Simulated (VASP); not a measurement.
# SrTl (Pm-3m) in VASP: single point with PBEsol

Aim: the single point of SrTl with PBEsol.

Program: VASP 6.6.1. These are calculated values, not measurements. Logs are shortened: lines on timing, memory, paths and dates and some standing lists are left out, and cuts for length are marked.

## (1) The cell of the first run

The structure is cubic, space group Pm-3m (No. 221). The conventional cell has a = 3.888 Å, b = 3.888 Å, c = 3.888 Å, α = 90.00°, β = 90.00°, γ = 90.00°. Within 4.4 Å of Tl (site symmetry m-3m) lie 8 Sr at 3.37 Å and 6 Tl at 3.89 Å. Within 4.4 Å of Sr (site symmetry m-3m) lie 8 Tl at 3.37 Å and 6 Sr at 3.89 Å.

## (2) Single point, PBEsol

File INCAR:

```
PREC = Accurate
ENCUT = 500
EDIFF = 1E-6
ISMEAR = -1
SIGMA = 0.0704
LREAL = False
LASPH = True
NELM = 120
ALGO = Normal
ISIF = 2
LWAVE = False
LCHARG = True
GGA = PS
LELF = True
LVHAR = True
NBANDS = 18
GGA_COMPAT = False
```

File KPOINTS:

```
regular mesh
0
Gamma
  9 9 9
```

File POSCAR:

```
SrTl
1.0
    3.8882180000      0.0000000000      0.0000000000
    0.0000000000      3.8882180000      0.0000000000
    0.0000000000      0.0000000000      3.8882180000
Tl Sr
1 1
Direct
    0.5000000000      0.5000000000      0.5000000000
    0.0000000000      0.0000000000      0.0000000000
```

Potentials or basis: VASP PAW PBE potentials, release 64 (Tl_d, Sr_sv).

Launch:

```bash
$ cat potpaw_PBE.64/Tl_d/POTCAR potpaw_PBE.64/Sr_sv/POTCAR > POTCAR
$ mpirun -np 1 vasp_std > vasp.out
```

OUTCAR:

```text
PREC = Accurate
   ENCUT = 500
   EDIFF = 1E-6
   ISMEAR = -1
   LREAL = False
   LASPH = True
   NELM = 120
   ISIF = 2
   GGA = PS

 ion  position               nearest neighbor table
   1  0.500  0.500  0.500-   2 3.37   2 3.37   2 3.37   2 3.37   2 3.37   2 3.37   2 3.37   2 3.37

   2  0.000  0.000  0.000-   1 3.37   1 3.37   1 3.37   1 3.37   1 3.37   1 3.37   1 3.37   1 3.37

  LATTYP: Found a simple cubic cell.
 ALAT       =     3.8882180000

  Lattice vectors:

 A1 = (   3.8882180000,   0.0000000000,   0.0000000000)
 A2 = (   0.0000000000,   3.8882180000,   0.0000000000)
 A3 = (   0.0000000000,   0.0000000000,   3.8882180000)

Analysis of symmetry for initial positions (statically):
=====================================================================
 Subroutine PRICEL returns:
 Original cell was already a primitive cell.

 Routine SETGRP: Setting up the symmetry group for a
 simple cubic supercell.

 Subroutine GETGRP returns: Found 48 space group operations
 (whereof 48 operations were pure point group operations)
 out of a pool of 48 trial point group operations.

The static configuration has the point symmetry O_h .

Analysis of symmetry for dynamics (positions and initial velocities):
=====================================================================
 Subroutine PRICEL returns:
 Original cell was already a primitive cell.

 Routine SETGRP: Setting up the symmetry group for a
 simple cubic supercell.

 Subroutine GETGRP returns: Found 48 space group operations
 (whereof 48 operations were pure point group operations)
 out of a pool of 48 trial point group operations.

The dynamic configuration has the point symmetry O_h .

 Subroutine INISYM returns: Found 48 space group operations
 (whereof 48 operations are pure point group operations),
 and found     1 'primitive' translations

----------------------------------------------------------------------------------------

                                     Primitive cell

  volume of cell :      58.7830

  direct lattice vectors                    reciprocal lattice vectors
     3.888218000  0.000000000  0.000000000     0.257187226  0.000000000  0.000000000
     0.000000000  3.888218000  0.000000000     0.000000000  0.257187226  0.000000000
     0.000000000  0.000000000  3.888218000     0.000000000  0.000000000  0.257187226

  length of vectors
     3.888218000  3.888218000  3.888218000     0.257187226  0.257187226  0.257187226

  position of ions in fractional coordinates (direct lattice)
     0.500000000  0.500000000  0.500000000
     0.000000000  0.000000000  0.000000000

  ion indices of the primitive-cell ions
   primitive index   ion index
                 1           1
                 2           2

----------------------------------------------------------------------------------------

 KPOINTS: regular mesh

Automatic generation of k-mesh.
 Grid dimensions read from file:
 generate k-points for:    9    9    9

 Generating k-lattice:

  Cartesian coordinates                     Fractional coordinates (reciprocal lattice)
     0.028576358  0.000000000  0.000000000     0.111111111  0.000000000  0.000000000
     0.000000000  0.028576358  0.000000000     0.000000000  0.111111111  0.000000000
     0.000000000  0.000000000  0.028576358     0.000000000  0.000000000  0.111111111

  Length of vectors
     0.028576358  0.028576358  0.028576358

  Shift w.r.t. Gamma in fractional coordinates (k-lattice)
     0.000000000  0.000000000  0.000000000

 Subroutine IBZKPT returns following result:
 ===========================================

 Found     35 irreducible k-points:

 Following reciprocal coordinates:
            Coordinates               Weight
  0.000000  0.000000  0.000000      1.000000
  0.111111  0.000000  0.000000      6.000000
  0.222222  0.000000  0.000000      6.000000
  0.333333  0.000000  0.000000      6.000000
  0.444444  0.000000  0.000000      6.000000
  0.111111  0.111111  0.000000     12.000000
[... 16 lines left out ...]
  0.333333  0.333333  0.111111     24.000000
  0.444444  0.333333  0.111111     48.000000
 [... further k-points ...]
   k-points           NKPTS =     35   k-points in BZ     NKDIM =     35   number of bands    NBANDS=     18
   number of dos      NEDOS =    301   number of ions     NIONS =      2
   total plane-waves  NPLWV =  21952
   dimension x,y,z NGX =    28 NGY =   28 NGZ =   28
   dimension x,y,z NGXF=    56 NGYF=   56 NGZF=   56
   ions per type =               1   1
   NGX,Y,Z   is equivalent  to a cutoff of  11.97, 11.97, 11.97 a.u.
   NGXF,Y,Z  is equivalent  to a cutoff of  23.94, 23.94, 23.94 a.u.
 SYSTEM =  unknown system
   PREC   = accura    normal or accurate (medium, high low for compatibility)
   ISTART =      0    job   : 0-new  1-cont  2-samecut
   ICHARG =      2    charge: 1-file 2-atom 10-const
   ISPIN  =      1    spin polarized calculation?
   LNONCOLLINEAR =      F non collinear calculations
   LSORBIT =      F    spin-orbit coupling
   LASPH  =      T    aspherical Exc in radial PAW
   ENCUT  =  500.0 eV  36.75 Ry    6.06 a.u.   7.09  7.09  7.09*2*pi/ulx,y,z
   NELM   =    120;   NELMIN=  2; NELMDL= -5     # of ELM steps
   EDIFF  = 0.1E-05   stopping-criterion for ELM
   LREAL  =      F    real-space projection
   EDIFFG = 0.1E-04   stopping-criterion for IOM
   NSW    =      0    number of steps for IOM
   IBRION =     -1    ionic relax: 0-MD 1-quasi-New 2-CG
   NFREE  =      0    steps in history (QN), initial steepest desc. (CG)
   ISIF   =      2    stress and relaxation
   ISYM   =      2    0-nonsym 1-usesym 2-fastsym
   POTIM  = 0.5000    time-step for ionic-motion
   TEBEG  =    0.0;   TEEND  =   0.0 temperature during run
   PSTRESS=    0.0 pullay stress
   NELECT =      23.0000    total number of electrons
   NUPDOWN=      -1.0000    fix difference up-down
   EMIN   =  10.00;   EMAX   =-10.00  energy-range for DOS
   EFERMI =   0.00;   METHOD = LEGACY
   ISMEAR =    -1;   SIGMA  =   0.07  broadening in eV -4-tet -1-fermi 0-gaus
   EFERMI_NEDOS =   21; number of points for ismear=-14 and -15
   IALGO  =     38    algorithm
   IMIX   =      4    mixing-type and parameters
     AMIX     =   0.40;   BMIX     =  1.00
     AMIX_MAG =   1.60;   BMIX_MAG =  1.00
  volume/ion in A,a.u.               =      29.39       198.34
  Fermi-wavevector in a.u.,A,eV,Ry     =   1.197384  2.262728 19.507064  1.433729
  Thomas-Fermi vector in A             =   2.333300
   LORBIT       =      0    0 simple, 1 ext, 2 COOP (PROOUT), +10 PAW based schemes
   GGA     = PS    functional components
   LHFCALC =     F    Hartree Fock is set to
   AEXX    =    0.0000 exact exchange contribution
   IVDW    =     0    specifies the selected vdW correction
   LEPSILON=     F    determine dielectric tensor
   LRPA    =     F    only Hartree local field effects (RPA)
 non-spin polarized calculation
  energy-cutoff  :      500.00
  volume of cell :       58.78
 maximum number of plane-waves:      1507
   NGX = 15   NGY = 15   NGZ = 15

 number of electron      23.0000000 magnetization

 Free energy of the ion-electron system (eV)
  ---------------------------------------------------
  ext. energy  EPLUGINS =         0.00000000
  ---------------------------------------------------
  free energy    TOTEN  =        -5.35096375 eV

  energy without entropy =       -5.33281444  energy(sigma->0) =       -5.34188909

 E-fermi :   5.1273     XC(G=0):  -9.9333

 val. band max:        5.0708222634   @ k =   0.3333   0.2222   0.2222
 cond. band min:       5.1458553067   @ k =   0.2222   0.2222   0.2222
 fundamental gap:      0.0750330433
 Fermi energy:         5.1272911039

 k-point     1 :       0.0000    0.0000    0.0000
  band No.  band energies     occupation
      1     -30.3833      2.00000
      2     -12.3578      2.00000
      3     -12.3578      2.00000
      4     -12.3578      2.00000
      5      -6.4751      2.00000
      6      -6.4751      2.00000
[... 10 lines left out ...]
     17      10.5807      0.00000
     18      10.5812      0.00000

 k-point     2 :       0.1111    0.0000    0.0000
  band No.  band energies     occupation
      1     -30.3810      2.00000
      2     -12.4011      2.00000
      3     -12.3558      2.00000
      4     -12.3558      2.00000
      5      -6.4720      2.00000
      6      -6.4490      2.00000
[... 10 lines left out ...]
     17      10.9420      0.00000
     18      10.9420      0.00000

 k-point     3 :       0.2222    0.0000    0.0000
  band No.  band energies     occupation
      1     -30.3754      2.00000
      2     -12.5081      2.00000
      3     -12.3509      2.00000
      4     -12.3509      2.00000
      5      -6.4641      2.00000
      6      -6.3831      2.00000
[... 10 lines left out ...]
     17      11.7504      0.00000
     18      11.7504      0.00000

 k-point     4 :       0.3333    0.0000    0.0000
  band No.  band energies     occupation
      1     -30.3689      2.00000
      2     -12.6256      2.00000
      3     -12.3452      2.00000
      4     -12.3452      2.00000
      5      -6.4551      2.00000
      6      -6.3141      2.00000
[... 375 lines left out ...]
      4     -12.3597      2.00000
      5      -6.3916      2.00000
      6      -6.3785      2.00000
[... 10 lines left out ...]
     17      11.5274      0.00000
     18      12.5554      0.00000

 k-point    23 :       0.3333    0.3333    0.1111
  band No.  band energies     occupation
      1     -30.3534      2.00000
      2     -12.5804      2.00000
      3     -12.5590      2.00000
      4     -12.3544      2.00000
      5      -6.4040      2.00000
      6      -6.3610      2.00000
[... 10 lines left out ...]
     17      11.2015      0.00000
     18      11.9402      0.00000

 k-point    24 :       0.4444    0.3333    0.1111
  band No.  band energies     occupation
      1     -30.3494      2.00000
      2     -12.6344      2.00000
      3     -12.5554      2.00000
      4     -12.3463      2.00000
      5      -6.4260      2.00000
      6      -6.3583      2.00000
[... 10 lines left out ...]
     17      11.5283      0.00000
     18      12.1230      0.00000

 [... further k-points ...]

------------------------ aborting loop because EDIFF is reached ----------------------------------------

  FORCE on cell =-STRESS in cart. coord.  units (eV):
  Direction    XX          YY          ZZ          XY          YZ          ZX
  --------------------------------------------------------------------------------------
  -------------------------------------------------------------------------------------
  Total        1.4139160      1.4139160      1.4139160      0.0000000      0.0000000     -0.0000000
  in kB       38.5373966     38.5373966     38.5373966      0.0000000      0.0000000     -0.0000000
  external PRESSURE =      38.5373966 kB  Pullay stress =       0.0000000 kB

 VOLUME and BASIS-vectors are now :
 -----------------------------------------------------------------------------
  energy-cutoff  :      500.00
  volume of cell :       58.78
      direct lattice vectors                 reciprocal lattice vectors
     3.888218000  0.000000000  0.000000000     0.257187226  0.000000000  0.000000000
     0.000000000  3.888218000  0.000000000     0.000000000  0.257187226  0.000000000
     0.000000000  0.000000000  3.888218000     0.000000000  0.000000000  0.257187226

 POSITION                                       TOTAL-FORCE (eV/Angst)
 -----------------------------------------------------------------------------------
      1.94411      1.94411      1.94411         0.000000      0.000000      0.000000
      0.00000      0.00000      0.00000         0.000000      0.000000      0.000000
 -----------------------------------------------------------------------------------
    total drift:                                0.000000      0.000000      0.000000

  FREE ENERGIE OF THE ION-ELECTRON SYSTEM (eV)
  ---------------------------------------------------
  free  energy   TOTEN  =        -5.3509637464 eV

  energy  without entropy=       -5.3328144354  energy(sigma->0) =       -5.34188909
```

Run time: 30 s. Hardware: 1 thread of Intel Xeon 8259CL, shared host; peak memory 0.18 GiB.

Results:

* Free energy: -5.3510 eV
* Pressure: 3.9 GPa
* Band gap on the k mesh: zero (an odd number of electrons rules out a gap without spin polarisation)

Levels at points of the mesh, in eV from the Fermi level:
```
           k point  band 8  band 9  band 10  band 11  band 12  band 13  band 14  band 15
(0.00, 0.00, 0.00)  -11.43  -11.43    -8.35     1.15     1.15     3.18     3.18     3.18
```

Caveat: the cell stands under pressure; the PAW data sets were made with another functional, which shifts forces and pressure a little; spin-orbit coupling is left out, which moves the levels of the heavy elements.
